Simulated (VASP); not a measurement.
These are vdW-DF2, VASP's PBE PAW potentials (set 64) (plane waves; VASP) values and carry that method's errors.

A VASP calculation is set up with these files.

POSCAR:
```
MoSi2
1
   -1.6443870602     1.6443870602     4.0037907383
    1.6443870602    -1.6443870602     4.0037907383
    1.6443870602     1.6443870602    -4.0037907383
Si Mo
2 1
Direct
  0.6635958266   0.6635958266   0.0000000000
  0.3364041734   0.3364041734   0.0000000000
  0.0000000000   0.0000000000   0.0000000000
```

**INCAR**
```
! general
SYSTEM   = MoSi2
PREC     = Accurate
ENCUT    = 520
LREAL    = F
LASPH    = T
ICHARG   = 11

! electronic loop
EDIFF    = 1E-7
NELM     = 100
ALGO     = Normal
LMAXMIX  = 4

! smearing
ISMEAR   = 0
SIGMA    = 0.05

! functional
GGA      = ML
LUSE_VDW = T
AGGAC    = 0.0
ZAB_VDW  = -1.8867

! output
LWAVE    = F
LCHARG   = F
LORBIT   = 11
```

**KPOINTS**
```
k-points along high-symmetry lines
10
Line-mode
Reciprocal
  0.000000   0.000000   0.000000 ! GAMMA
  0.000000   0.000000   0.500000 ! X

  0.000000   0.000000   0.500000 ! X
  0.250000   0.250000   0.250000 ! P

  0.250000   0.250000   0.250000 ! P
  0.000000   0.500000  -0.000000 ! N

  0.000000   0.500000  -0.000000 ! N
  0.000000   0.000000   0.000000 ! GAMMA

  0.000000   0.000000   0.000000 ! GAMMA
  0.500000   0.500000  -0.500000 ! M

  0.500000   0.500000  -0.500000 ! M
  0.291803   0.708197  -0.291803 ! S

 -0.291803   0.291803   0.291803 ! S_0
  0.000000   0.000000   0.000000 ! GAMMA

  0.000000   0.000000   0.500000 ! X
 -0.083607   0.083607   0.500000 ! R

  0.500000   0.500000  -0.083607 ! G
  0.500000   0.500000  -0.500000 ! M
```

POTCAR, in this order: Si Mo_sv (PBE.64 set). Program: vasp_std. Read from the step before: CHGCAR.

The resulting files:

**OUTCAR**
```
 ion  position               nearest neighbor table
   1  0.664  0.664  0.000-   2 2.62   3 2.67   3 2.67   3 2.67   3 2.67   3 2.69   2 2.71   2 2.71
                             2 2.71   2 2.71
   2  0.336  0.336  0.000-   1 2.62   3 2.67   3 2.67   3 2.67   3 2.67   3 2.69   1 2.71   1 2.71
                             1 2.71   1 2.71
   3  0.000  0.000  0.000-   1 2.67   1 2.67   1 2.67   2 2.67   1 2.67   2 2.67   2 2.67   2 2.67
                             1 2.69   2 2.69
  LATTYP: Found a body centered tetragonal cell.
 ALAT       =     3.2887741204
 C/A-ratio  =     2.4348225763
 Subroutine PRICEL returns:
 Original cell was already a primitive cell.
 Subroutine GETGRP returns: Found 16 space group operations
The static configuration has the point symmetry D_4h.
The dynamic configuration has the point symmetry D_4h.
 Subroutine INISYM returns: Found 16 space group operations
   k-points           NKPTS =     90   k-points in BZ     NKDIM =     90   number of bands    NBANDS=     15
   number of dos      NEDOS =    301   number of ions     NIONS =      3
   total plane-waves  NPLWV =  46656
   dimension x,y,z NGX =    36 NGY =   36 NGZ =   36
   dimension x,y,z NGXF=    72 NGYF=   72 NGZF=   72
   ions per type =               2   1
   PREC   = accura    normal or accurate (medium, high low for compatibility)
   ISTART =      0    job   : 0-new  1-cont  2-samecut
   ICHARG =     11    charge: 1-file 2-atom 10-const
   ISPIN  =      1    spin polarized calculation?
   LNONCOLLINEAR =      F non collinear calculations
   LSORBIT =      F    spin-orbit coupling
   INIWAV =      1    electr: 0-lowe 1-rand  2-diag
   ENCUT  =  520.0 eV  38.22 Ry    6.18 a.u.   8.61  8.61  8.61*2*pi/ulx,y,z
   NELM   =    100;   NELMIN=  2; NELMDL= -5     # of ELM steps
   EDIFF  = 0.1E-06   stopping-criterion for ELM
   LREAL  =      F    real-space projection
   NLSPLINE    = F    spline interpolate recip. space projectors
   LMAXMIX     =    4 max onsite mixed and CHGCAR
   VOSKOWN=      0    Vosko Wilk Nusair interpolation
   EDIFFG = 0.1E-05   stopping-criterion for IOM
   NSW    =      0    number of steps for IOM
   NBLOCK =      1;   KBLOCK =      1    inner block; outer block
   IBRION =     -1    ionic relax: 0-MD 1-quasi-New 2-CG
...
```

File OSZICAR:
```
       N       E                     dE             d eps       ncg     rms          rms(c)
DAV:   1     0.133785477442E+03    0.13379E+03   -0.11551E+04  2708   0.139E+03
DAV:   2    -0.101759032459E+02   -0.14396E+03   -0.14194E+03  3288   0.331E+02
DAV:   3    -0.134287440695E+02   -0.32528E+01   -0.31108E+01  3674   0.441E+01
DAV:   4    -0.134502973332E+02   -0.21553E-01   -0.21530E-01  3001   0.402E+00
DAV:   5    -0.134505327565E+02   -0.23542E-03   -0.23529E-03  3726   0.382E-01
DAV:   6    -0.134505364308E+02   -0.36743E-05   -0.36751E-05  3031   0.453E-02
DAV:   7    -0.134505365376E+02   -0.10677E-06   -0.10560E-06  3748   0.608E-03
DAV:   8    -0.134505365413E+02   -0.36875E-08   -0.32956E-08  2446   0.975E-04
   1 F= -.13450537E+02 E0= -.13450033E+02  d E =-.100666E-02
```

File OUTCAR:
```
 val. band max:       11.3090030016   @ k =  -0.0324   0.0324   0.0324

 cond. band min:      11.3639580941   @ k =   0.0000   0.0556   0.0000



 k-point     1 :       0.0000    0.0000    0.0000
  band No.  band energies     occupation
      1     -49.7598      2.00000
      2     -23.7822      2.00000
      3     -23.7498      2.00000
      4     -23.7498      2.00000
      5      -1.5342      2.00000
      6       5.3978      2.00000
      7       7.7124      2.00000
      8       8.6442      2.00000
      9       8.8324      2.00000
     10       8.8324      2.00000
     11      11.5287      0.00000
     12      13.9129      0.00000
     13      14.4409      0.00000
     14      14.4409      0.00000
     15      15.0415      0.00000

 k-point     2 :       0.0000    0.0000    0.0556
  band No.  band energies     occupation
      1     -49.7591      2.00000
      2     -23.7812      2.00000
      3     -23.7551      2.00000
      4     -23.7544      2.00000
      5      -1.4455      2.00000
      6       5.4751      2.00000
      7       7.4125      2.00000
      8       8.6327      2.00000
      9       8.6610      2.00000
     10       9.1810      2.00000
     11      11.1914      1.99996
     12      13.5916      0.00000
     13      14.3125      0.00000
     14      14.4828      0.00000
     15      15.1335      0.00000

 k-point     3 :       0.0000    0.0000    0.1111
  band No.  band energies     occupation
      1     -49.7570      2.00000
      2     -23.7781      2.00000
      3     -23.7705      2.00000
      4     -23.7679      2.00000
      5      -1.1834      2.00000
      6       5.6904      2.00000
      7       6.9334      2.00000
      8       8.1320      2.00000
      9       8.7159      2.00000
     10       9.7436      2.00000
     11      10.3819      2.00000
     12      13.1035      0.00000
     13      14.2429      0.00000
     14      14.5801      0.00000
     15      15.0258      0.00000

...
```

The density is held fixed in this step, so its total energy and stress have no physical meaning. The bands are those of a metal: band 11 is empty at Γ and filled at the next k-points. The printed "val. band max" and "cond. band min" are therefore only the highest filled and lowest empty levels on the path, not the edges of a gap.

The compound is MoSi2 in the MoSi2 type structure. It was relaxed first, which changed the volume by +7 %.
